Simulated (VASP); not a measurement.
```
AlNi
1.0
    2.86309     0.00000     0.00000
    0.00000     2.96716     0.00000
    0.00000     0.00000     2.96423
Al Ni
1 1
Cartesian
  1.43155   1.48358   1.48211
  0.02607   0.00000   0.00000
```

Computed with PBE GGA, VASP's PBE PAW potentials (set 64) (plane waves; VASP). Run with 400 eV cut-off, 11×11×11 Γ-centred mesh, first-order Methfessel-Paxton smearing of 0.10 eV, potentials Al Ni.

### Question
Give the force on each atom (eV/Å).

### Answer

| atom | Fx | Fy | Fz |
|---|---|---|---|
| Al1 | 0.125 | 0.000 | 0.000 |
| Ni2 | -0.125 | 0.000 | 0.000 |

### Question
Give the stress tensor in GPa (positive for a compressed cell).

### Answer

```
-4.53   0.00   0.00
 0.00  -6.31   0.00
 0.00   0.00  -6.26
```
The pressure is its mean diagonal, -5.70 GPa.

The compound is NiAl in the CsCl type structure. The cell was not relaxed at this level, atoms are displaced from their ideal sites. The run is not spin-polarised, so no magnetic state was tried. The electron count is odd and the run is not spin-polarised, which forces a metal.
